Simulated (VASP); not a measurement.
Calculation: PBE GGA with D3 dispersion (Becke-Johnson damping), VASP's PBE PAW potentials (set 64) (plane waves; VASP 6.6.1).

VASP ran on this input.

INCAR:
```
# general
SYSTEM  = HgTe
PREC    = Accurate
ENCUT   = 520
LREAL   = .FALSE.
LASPH   = .TRUE.

# electronic loop
EDIFF   = 1E-6
NELM    = 100
ALGO    = Normal
LMAXMIX = 6

# smearing
ISMEAR  = 0
SIGMA   = 0.05

# functional
GGA     = PE
IVDW    = 12

# ions
IBRION  = 2
NSW     = 60
ISIF    = 3
EDIFFG  = -0.01

# output
LWAVE   = .FALSE.
LCHARG  = .FALSE.
```

### KPOINTS
```
Regular mesh
0
G
 7 7 7
```

POSCAR:
```
HgTe
1
    0.0000000000     3.2300000000     3.2300000000
    3.2300000000     0.0000000000     3.2300000000
    3.2300000000     3.2300000000     0.0000000000
Hg Te
1 1
Direct
  0.0000000000   0.0000000000   0.0000000000
  0.2500000000   0.2500000000   0.2500000000
```

POTCAR, in this order: Hg Te (PBE.64 set). Program: vasp_std.

What VASP printed:

OSZICAR:
```
       N       E                     dE             d eps       ncg     rms          rms(c)
DAV:   1     0.110222193421E+03    0.11022E+03   -0.83463E+03   520   0.121E+03
DAV:   2     0.672209178589E+00   -0.10955E+03   -0.10429E+03   575   0.267E+02
DAV:   3    -0.374759177511E+01   -0.44198E+01   -0.44011E+01   615   0.564E+01
DAV:   4    -0.379032499234E+01   -0.42733E-01   -0.42726E-01   724   0.513E+00
DAV:   5    -0.379052073436E+01   -0.19574E-03   -0.19574E-03   633   0.297E-01    0.800E+00
DAV:   6    -0.358513046091E+01    0.20539E+00   -0.50326E-01   595   0.106E+01    0.627E+00
DAV:   7    -0.357798912197E+01    0.71413E-02   -0.11621E-01   580   0.272E+00    0.225E+00
DAV:   8    -0.357710762748E+01    0.88149E-03   -0.12473E-02   545   0.152E+00    0.628E-01
DAV:   9    -0.357714402364E+01   -0.36396E-04   -0.85216E-04   610   0.371E-01    0.154E-01
DAV:  10    -0.357717416930E+01   -0.30146E-04   -0.97761E-05   610   0.985E-02    0.554E-02
DAV:  11    -0.357719070698E+01   -0.16538E-04   -0.45802E-05   555   0.625E-02    0.448E-02
DAV:  12    -0.357718826549E+01    0.24415E-05   -0.58491E-06   600   0.263E-02    0.219E-02
DAV:  13    -0.357718809287E+01    0.17262E-06   -0.65070E-07   380   0.494E-03
   1 F= -.42991331E+01 E0= -.42990207E+01  d E =-.429913E+01
       N       E                     dE             d eps       ncg     rms          rms(c)
DAV:   1    -0.411451922058E+01   -0.53733E+00   -0.10136E+01   555   0.401E+01    0.632E+00
DAV:   2    -0.369604780809E+01    0.41847E+00   -0.10289E+00   535   0.150E+01    0.215E+00
DAV:   3    -0.364746311373E+01    0.48585E-01   -0.11575E-01   560   0.353E+00    0.207E+00
DAV:   4    -0.363773877385E+01    0.97243E-02   -0.14856E-02   550   0.824E-01    0.478E-01
DAV:   5    -0.363692021675E+01    0.81856E-03   -0.22059E-03   580   0.542E-01    0.279E-01
DAV:   6    -0.363692664016E+01   -0.64234E-05   -0.30984E-04   535   0.156E-01    0.122E-01
DAV:   7    -0.363691595815E+01    0.10682E-04   -0.13486E-04   615   0.142E-01    0.140E-02
DAV:   8    -0.363692245667E+01   -0.64985E-05   -0.17376E-05   545   0.404E-02    0.120E-02
DAV:   9    -0.363692361860E+01   -0.11619E-05   -0.21815E-06   579   0.921E-03    0.511E-03
DAV:  10    -0.363692343305E+01    0.18555E-06   -0.84148E-08   270   0.341E-03
   2 F= -.43133284E+01 E0= -.43132160E+01  d E =-.141953E-01
       N       E                     dE             d eps       ncg     rms          rms(c)
DAV:   1    -0.365885688489E+01   -0.21933E-01   -0.64427E-01   565   0.982E+00    0.130E+00
DAV:   2    -0.363061005925E+01    0.28247E-01   -0.74388E-02   550   0.411E+00    0.421E-01
DAV:   3    -0.362780335517E+01    0.28067E-02   -0.84091E-03   540   0.888E-01    0.412E-01
DAV:   4    -0.362741554657E+01    0.38781E-03   -0.98626E-04   550   0.273E-01    0.607E-02
DAV:   5    -0.362738337001E+01    0.32177E-04   -0.16087E-04   563   0.164E-01    0.598E-02
DAV:   6    -0.362738918929E+01   -0.58193E-05   -0.30600E-05   560   0.573E-02    0.230E-02
DAV:   7    -0.362738751644E+01    0.16728E-05   -0.63252E-06   565   0.327E-02    0.407E-03
DAV:   8    -0.362738795217E+01   -0.43573E-06   -0.78082E-07   405   0.777E-03
   3 F= -.43150022E+01 E0= -.43148898E+01  d E =-.158691E-01
```

OUTCAR:
```
------------------------ aborting loop because EDIFF is reached ----------------------------------------
 Edisp (eV)   -0.68761
  FORCE on cell =-STRESS in cart. coord.  units (eV):
  Direction    XX          YY          ZZ          XY          YZ          ZX
  --------------------------------------------------------------------------------------
  Total       0.00106     0.00106     0.00106     0.00000     0.00000     0.00000
  in kB       0.02419     0.02419     0.02419     0.00000     0.00000     0.00000
  external pressure =        0.02 kB  Pullay stress =        0.00 kB
  volume of cell :       70.26
      direct lattice vectors                 reciprocal lattice vectors
     0.000000000  3.275178868  3.275178868    -0.152663418  0.152663418  0.152663418
     3.275178868  0.000000000  3.275178868     0.152663418 -0.152663418  0.152663418
     3.275178868  3.275178868  0.000000000     0.152663418  0.152663418 -0.152663418
 POSITION                                       TOTAL-FORCE (eV/Angst)
 -----------------------------------------------------------------------------------
      0.00000      0.00000      0.00000         0.000000      0.000000      0.000000
      1.63759      1.63759      1.63759        -0.000000     -0.000000     -0.000000
 -----------------------------------------------------------------------------------
    total drift:                               -0.000000     -0.000000     -0.000000
  FREE ENERGIE OF THE ION-ELECTRON SYSTEM (eV)
  ---------------------------------------------------
  free  energy   TOTEN  =        -4.3150022397 eV

  energy  without entropy=       -4.3147773676  energy(sigma->0) =       -4.31488980

 reached required accuracy - stopping structural energy minimisation
```
(Selected blocks of OUTCAR.)

File CONTCAR:
```
HgTe
   1.00000000000000
     0.0000000000000000    3.2751788678090801    3.2751788678090801
     3.2751788678090801    0.0000000000000000    3.2751788678090801
     3.2751788678090801    3.2751788678090801    0.0000000000000000
  Hg              Te
     1     1
Direct
     0.0000000000000000    0.0000000000000000    0.0000000000000000
     0.2500000000000000    0.2500000000000000    0.2500000000000000
```

### OUTCAR
```
 val. band max:        2.6859450882   @ k =   0.0000   0.0000   0.0000

 cond. band min:       3.3746880651   @ k =   0.1429   0.0000   0.0000


 Fermi energy:         2.7011735868

 k-point     1 :       0.0000    0.0000    0.0000
  band No.  band energies     occupation
      1      -9.0221      2.00000
      2      -4.4448      2.00000
      3      -4.4448      2.00000
      4      -4.4448      2.00000
      5      -3.9623      2.00000
      6      -3.9623      2.00000
      7       1.8644      2.00000
      8       2.6859      1.33333
      9       2.6859      1.33333
     10       2.6859      1.33333
     11       6.9848      0.00000
     12       6.9848      0.00000
     13       6.9848      0.00000

 k-point     2 :       0.1429    0.0000    0.0000
  band No.  band energies     occupation
      1      -8.9307      2.00000
      2      -4.4198      2.00000
      3      -4.4198      2.00000
      4      -4.4047      2.00000
      5      -3.9644      2.00000
      6      -3.9644      2.00000
      7       0.6341      2.00000
      8       2.4829      2.00000
      9       2.4829      2.00000
     10       3.3747      0.00000
     11       6.9274      0.00000
     12       7.2590      0.00000
     13       7.2590      0.00000

 k-point     3 :       0.2857    0.0000    0.0000
  band No.  band energies     occupation
      1      -8.7136      2.00000
      2      -4.3689      2.00000
      3      -4.3689      2.00000
      4      -4.2227      2.00000
      5      -3.9607      2.00000
      6      -3.9607      2.00000
      7      -0.9901      2.00000
      8       2.0895      2.00000
      9       2.0895      2.00000
     10       3.5198      0.00000
     11       7.6595      0.00000
     12       7.6595      0.00000
     13       7.9336      0.00000

 k-point     4 :       0.4286    0.0000    0.0000
  band No.  band energies     occupation
      1      -8.5271      2.00000
      2      -4.3361      2.00000
      3      -4.3361      2.00000
...
```

Energy and stress use the plane-wave basis of the starting cell. Unless said otherwise, spin-orbit coupling is left out, though it shifts the bands of the heavy elements here.

The compound is HgTe in the zinc blende structure. This run relaxes it. The printed band edges aren't a gap: the threefold level at Γ is only partly filled (1.33333 electrons in each band), so HgTe has no gap here, and the printed conduction band minimum is just the lowest empty level at the other points of the mesh. Symmetry was kept, so distortions that lower it aren't found.
